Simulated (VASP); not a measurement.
# SrMgH3I (P3m1) in VASP: single point with PBE

Aim: the single point of SrMgH3I with PBE.

Everything below comes from runs of VASP 6.6.1. Logs are shortened: lines on timing, memory, paths and dates and some standing lists are left out, and cuts for length are marked.

**1. The cell of the first run**

Symmetry: P3m1, No. 156, trigonal system. The conventional cell has a = 4.000 Å, b = 4.000 Å, c = 7.268 Å, α = 90.00°, β = 90.00°, γ = 120.00°. Mg (site symmetry 3m) has 4 H at 1.86 to 2.31 Å within 2.5 Å. Within 3.1 Å of Sr (site symmetry 3m) lie 7 H at 2.38 to 2.58 Å. Within 3.1 Å of H (site symmetry 3m) lie 6 H at 2.38 to 2.62 Å and 3 Sr at 2.58 Å and 3 Mg at 2.64 Å. H (site symmetry 3m) has 1 Mg at 1.86 Å and 3 Sr at 2.38 Å and 3 H at 2.38 Å within 2.5 Å. H (site symmetry 3m) has 3 Mg at 2.31 Å and 1 Sr at 2.40 Å and 6 H at 2.62 to 2.95 Å within 3.1 Å. I (site symmetry 3m) has 3 Mg at 3.29 Å and 8 H at 3.31 to 3.84 Å and 3 Sr at 3.40 Å and 6 I at 4.00 Å within 4.3 Å.

**2. Single point, PBE**

File INCAR:

```
SYSTEM = SrMgH3I
ALGO = Normal
EDIFF = 1E-6
ENCUT = 520
GGA = PE
ISIF = 2
ISMEAR = 0
LASPH = .TRUE.
LCHARG = .TRUE.
LELF = .TRUE.
LREAL = .FALSE.
LVHAR = .TRUE.
LWAVE = .FALSE.
NBANDS = 20
NELM = 60
PREC = Accurate
SIGMA = 0.01
```

File KPOINTS:

```
k-points
0
G
  8 8 4
  0 0 0
```

File POSCAR:

```
SrMgH3I
1.0
    4.0000729210      0.0000000000      0.0000000000
    2.0000364610      3.4641647670      0.0000000000
    0.0000000000      0.0000000000      7.2684065520
Mg Sr H I
1 1 3 1
Direct
    0.3333333333      0.3333333333      0.6576188160
    0.6666666667      0.6666666667      0.3236735085
    0.0000000000      0.0000000000      0.4830282832
    0.3333333333      0.3333333333      0.4018977480
    0.6666666667      0.6666666667      0.6536275306
    0.0000000000      0.0000000000      0.9801541137
```

Potentials or basis: VASP PAW PBE potentials, release 64 (Mg, Sr_sv, H, I).

Command:

```sh
$ cat potpaw_PBE.64/Mg/POTCAR potpaw_PBE.64/Sr_sv/POTCAR potpaw_PBE.64/H/POTCAR potpaw_PBE.64/I/POTCAR > POTCAR
$ mpirun -np 1 vasp_std > vasp.out
```

OUTCAR:

```text
SYSTEM = SrMgH3I
   EDIFF = 1E-6
   ENCUT = 520
   GGA = PE
   ISIF = 2
   ISMEAR = 0
   LASPH = .TRUE.
   LREAL = .FALSE.
   NELM = 60
   PREC = Accurate

 ion  position               nearest neighbor table
   1  0.333  0.333  0.658-   4 1.86   6 3.29   6 3.29   6 3.29   2 3.35   2 3.35   2 3.35
   2  0.667  0.667  0.324-   4 2.38   4 2.38   4 2.38   5 2.40   3 2.58   3 2.58   3 2.58   1 3.35
                             1 3.35   1 3.35   6 3.40   6 3.40   6 3.40
   3  0.000  0.000  0.483-   2 2.58   2 2.58   2 2.58
   4  0.333  0.333  0.402-   1 1.86   2 2.38   2 2.38   2 2.38
   5  0.667  0.667  0.654-   2 2.40
   6  0.000  0.000  0.980-   1 3.29   1 3.29   1 3.29   2 3.40   2 3.40   2 3.40

  LATTYP: Found a hexagonal cell.
 ALAT       =     4.0000729216
 C/A-ratio  =     1.8170685121

  Lattice vectors:

 A1 = (  -2.0000364610,  -3.4641647670,   0.0000000000)
 A2 = (   4.0000729210,   0.0000000000,   0.0000000000)
 A3 = (   0.0000000000,   0.0000000000,   7.2684065520)

Analysis of symmetry for initial positions (statically):
=====================================================================
 Subroutine PRICEL returns:
 Original cell was already a primitive cell.

 Routine SETGRP: Setting up the symmetry group for a
 hexagonal supercell.

 Subroutine GETGRP returns: Found  6 space group operations
 (whereof  6 operations were pure point group operations)
 out of a pool of 24 trial point group operations.

The static configuration has the point symmetry C_3v.

Analysis of symmetry for dynamics (positions and initial velocities):
=====================================================================
 Subroutine PRICEL returns:
 Original cell was already a primitive cell.

 Routine SETGRP: Setting up the symmetry group for a
 hexagonal supercell.

 Subroutine GETGRP returns: Found  6 space group operations
 (whereof  6 operations were pure point group operations)
 out of a pool of 24 trial point group operations.

The dynamic configuration has the point symmetry C_3v.

 Subroutine INISYM returns: Found  6 space group operations
 (whereof  6 operations are pure point group operations),
 and found     1 'primitive' translations

----------------------------------------------------------------------------------------

                                     Primitive cell

  volume of cell :     100.7177

  direct lattice vectors                    reciprocal lattice vectors
     4.000072921  0.000000000  0.000000000     0.249995443 -0.144334936  0.000000000
     2.000036461  3.464164767  0.000000000     0.000000000  0.288669872  0.000000000
     0.000000000  0.000000000  7.268406552     0.000000000  0.000000000  0.137581737

  length of vectors
     4.000072921  4.000072922  7.268406552     0.288669872  0.288669872  0.137581737

  position of ions in fractional coordinates (direct lattice)
     0.333333333  0.333333333  0.657618816
     0.666666667  0.666666667  0.323673509
     0.000000000  0.000000000  0.483028283
     0.333333333  0.333333333  0.401897748
     0.666666667  0.666666667  0.653627531
     0.000000000  0.000000000  0.980154114

  ion indices of the primitive-cell ions
   primitive index   ion index
                 1           1
                 2           2
                 3           3
                 4           4
                 5           5
                 6           6

----------------------------------------------------------------------------------------

 KPOINTS: k-points

Automatic generation of k-mesh.
 Grid dimensions read from file:
 generate k-points for:    8    8    4

 Generating k-lattice:

  Cartesian coordinates                     Fractional coordinates (reciprocal lattice)
     0.031249430 -0.018041867  0.000000000     0.125000000  0.000000000  0.000000000
     0.000000000  0.036083734  0.000000000     0.000000000  0.125000000  0.000000000
     0.000000000  0.000000000  0.034395434     0.000000000  0.000000000  0.250000000

  Length of vectors
     0.036083734  0.036083734  0.034395434

  Shift w.r.t. Gamma in fractional coordinates (k-lattice)
     0.000000000  0.000000000  0.000000000

 Subroutine IBZKPT returns following result:
 ===========================================

 Found     35 irreducible k-points:

 Following reciprocal coordinates:
            Coordinates               Weight
  0.000000  0.000000  0.000000      1.000000
  0.125000  0.000000  0.000000      6.000000
  0.250000  0.000000  0.000000      6.000000
  0.375000  0.000000  0.000000      6.000000
  0.500000  0.000000  0.000000      3.000000
  0.250000  0.125000  0.000000      6.000000
[... 16 lines left out ...]
  0.375000  0.500000  0.250000     12.000000
  0.500000  0.250000  0.250000     12.000000
 [... further k-points ...]
   k-points           NKPTS =     35   k-points in BZ     NKDIM =     35   number of bands    NBANDS=     20
   number of dos      NEDOS =    301   number of ions     NIONS =      6
   total plane-waves  NPLWV =  48600
   dimension x,y,z NGX =    30 NGY =   30 NGZ =   54
   dimension x,y,z NGXF=    60 NGYF=   60 NGZF=  108
   ions per type =               1   1   3   1
   NGX,Y,Z   is equivalent  to a cutoff of  12.47, 12.47, 12.35 a.u.
   NGXF,Y,Z  is equivalent  to a cutoff of  24.94, 24.94, 24.70 a.u.
 SYSTEM =  SrMgH3I
   PREC   = accura    normal or accurate (medium, high low for compatibility)
   ISTART =      0    job   : 0-new  1-cont  2-samecut
   ICHARG =      2    charge: 1-file 2-atom 10-const
   ISPIN  =      1    spin polarized calculation?
   LNONCOLLINEAR =      F non collinear calculations
   LSORBIT =      F    spin-orbit coupling
   LASPH  =      T    aspherical Exc in radial PAW
   ENCUT  =  520.0 eV  38.22 Ry    6.18 a.u.   7.44  7.44 13.51*2*pi/ulx,y,z
   NELM   =     60;   NELMIN=  2; NELMDL= -5     # of ELM steps
   EDIFF  = 0.1E-05   stopping-criterion for ELM
   LREAL  =      F    real-space projection
   EDIFFG = 0.1E-04   stopping-criterion for IOM
   NSW    =      0    number of steps for IOM
   IBRION =     -1    ionic relax: 0-MD 1-quasi-New 2-CG
   NFREE  =      0    steps in history (QN), initial steepest desc. (CG)
   ISIF   =      2    stress and relaxation
   ISYM   =      2    0-nonsym 1-usesym 2-fastsym
   POTIM  = 0.5000    time-step for ionic-motion
   TEBEG  =    0.0;   TEEND  =   0.0 temperature during run
   PSTRESS=    0.0 pullay stress
   NELECT =      22.0000    total number of electrons
   NUPDOWN=      -1.0000    fix difference up-down
   EMIN   =  10.00;   EMAX   =-10.00  energy-range for DOS
   EFERMI =   0.00;   METHOD = LEGACY
   ISMEAR =     0;   SIGMA  =   0.01  broadening in eV -4-tet -1-fermi 0-gaus
   EFERMI_NEDOS =   21; number of points for ismear=-14 and -15
   IALGO  =     38    algorithm
   IMIX   =      4    mixing-type and parameters
     AMIX     =   0.40;   BMIX     =  1.00
     AMIX_MAG =   1.60;   BMIX_MAG =  1.00
  volume/ion in A,a.u.               =      16.79       113.28
  Fermi-wavevector in a.u.,A,eV,Ry     =   0.985932  1.863142 13.225718  0.972063
  Thomas-Fermi vector in A             =   2.117276
   LORBIT       =      0    0 simple, 1 ext, 2 COOP (PROOUT), +10 PAW based schemes
   GGA     = PE    functional components
   LHFCALC =     F    Hartree Fock is set to
   AEXX    =    0.0000 exact exchange contribution
   IVDW    =     0    specifies the selected vdW correction
   LEPSILON=     F    determine dielectric tensor
   LRPA    =     F    only Hartree local field effects (RPA)
 non-spin polarized calculation
 Gauss-broadening in eV      SIGMA  =   0.01
  energy-cutoff  :      520.00
  volume of cell :      100.72
 maximum number of plane-waves:      2739
 NGX is ok and might be reduce to    30
   NGX = 15   NGY = 15   NGZ = 27

 number of electron      22.0000001 magnetization

 Free energy of the ion-electron system (eV)
  ---------------------------------------------------
  ext. energy  EPLUGINS =         0.00000000
  ---------------------------------------------------
  free energy    TOTEN  =       -17.62982240 eV

  energy without entropy =      -17.62982240  energy(sigma->0) =      -17.62982240

 E-fermi :   4.1746     XC(G=0):  -8.9365

 val. band max:        4.0071263959   @ k =   0.0000   0.0000   0.5000
 cond. band min:       4.2495824038   @ k =  -0.3750   0.2500   0.0000
 fundamental gap:      0.2424560079
 Fermi energy:         4.1745888974

 k-point     1 :       0.0000    0.0000    0.0000
  band No.  band energies     occupation
      1     -31.1886      2.00000
      2     -13.4270      2.00000
      3     -13.0949      2.00000
      4     -13.0949      2.00000
      5     -10.0924      2.00000
      6      -2.8288      2.00000
[... 12 lines left out ...]
     19       9.6872      0.00000
     20       9.6872      0.00000

 k-point     2 :       0.1250    0.0000    0.0000
  band No.  band energies     occupation
      1     -31.1846      2.00000
      2     -13.4112      2.00000
      3     -13.1590      2.00000
      4     -13.1065      2.00000
      5     -10.0152      2.00000
      6      -2.6821      2.00000
[... 12 lines left out ...]
     19       9.8570      0.00000
     20      10.0192      0.00000

 k-point     3 :       0.2500    0.0000    0.0000
  band No.  band energies     occupation
      1     -31.1749      2.00000
      2     -13.3734      2.00000
      3     -13.3067      2.00000
      4     -13.1344      2.00000
      5      -9.8202      2.00000
      6      -2.3018      2.00000
[... 12 lines left out ...]
     19      10.0942      0.00000
     20      10.4442      0.00000

 k-point     4 :       0.3750    0.0000    0.0000
  band No.  band energies     occupation
      1     -31.1651      2.00000
      2     -13.4483      2.00000
      3     -13.3334      2.00000
      4     -13.1620      2.00000
      5      -9.6087      2.00000
      6      -1.9066      2.00000
[... 429 lines left out ...]
 k-point    23 :       0.3750    0.5000    0.2500
  band No.  band energies     occupation
      1     -31.1611      2.00000
      2     -13.4708      2.00000
      3     -13.3186      2.00000
      4     -13.2092      2.00000
      5      -9.5162      2.00000
      6      -1.6754      2.00000
[... 12 lines left out ...]
     19      10.4407      0.00000
     20      10.6819      0.00000

 k-point    24 :       0.5000    0.2500    0.2500
  band No.  band energies     occupation
      1     -31.1611      2.00000
      2     -13.4245      2.00000
      3     -13.3199      2.00000
      4     -13.2575      2.00000
      5      -9.5173      2.00000
      6      -1.5374      2.00000
[... 12 lines left out ...]
     19      10.3906      0.00000
     20      10.6608      0.00000

 [... further k-points ...]
[... 5 lines left out ...]
  --------------------------------------------------------------------------------------
  -------------------------------------------------------------------------------------
  Total        0.1027598      0.1027598      0.2465516      0.0000000      0.0000000      0.0000000
  in kB        1.6346631      1.6346631      3.9220473      0.0000000      0.0000000      0.0000000
  external PRESSURE =       2.3971245 kB  Pullay stress =       0.0000000 kB

 VOLUME and BASIS-vectors are now :
 -----------------------------------------------------------------------------
  energy-cutoff  :      520.00
  volume of cell :      100.72
      direct lattice vectors                 reciprocal lattice vectors
     4.000072921  0.000000000  0.000000000     0.249995443 -0.144334936  0.000000000
     2.000036461  3.464164767  0.000000000     0.000000000  0.288669872  0.000000000
     0.000000000  0.000000000  7.268406552     0.000000000  0.000000000  0.137581737

 POSITION                                       TOTAL-FORCE (eV/Angst)
 -----------------------------------------------------------------------------------
      2.00004      1.15472      4.77984         0.000000      0.000000      0.056443
      4.00007      2.30944      2.35259        -0.000000     -0.000000      0.022291
      0.00000      0.00000      3.51085         0.000000      0.000000     -0.005876
      2.00004      1.15472      2.92116        -0.000000     -0.000000     -0.023847
      4.00007      2.30944      4.75083         0.000000      0.000000      0.019961
      0.00000      0.00000      7.12416         0.000000      0.000000     -0.068971
 -----------------------------------------------------------------------------------
    total drift:                                0.000000      0.000000      0.000920

  FREE ENERGIE OF THE ION-ELECTRON SYSTEM (eV)
  ---------------------------------------------------
  free  energy   TOTEN  =       -17.6298223954 eV

  energy  without entropy=      -17.6298223954  energy(sigma->0) =      -17.62982240
```

Run time: 45 s. Hardware: 1 thread of AMD EPYC 9R45 (Zen 5), shared host; peak memory 0.24 GiB.

Results:

```
Free energy            : -17.6298 eV
Pressure               : 0.2 GPa
Largest force          : 0.069 eV/Å
Band gap on the k mesh : 0.24 eV, indirect (least direct gap 2.58 eV)
```

Forces on the atoms (eV/Å):
```
Mg   0.000  0.000  0.056
Sr   0.000  0.000  0.022
H    0.000  0.000 -0.006
H    0.000  0.000 -0.024
H    0.000  0.000  0.020
I    0.000  0.000 -0.069
```

Stress tensor (GPa, compression positive):
```
0.16 0.00 0.00
0.00 0.16 0.00
0.00 0.00 0.39
```

Caveat: spin-orbit coupling is left out, which moves the levels of the heavy elements.
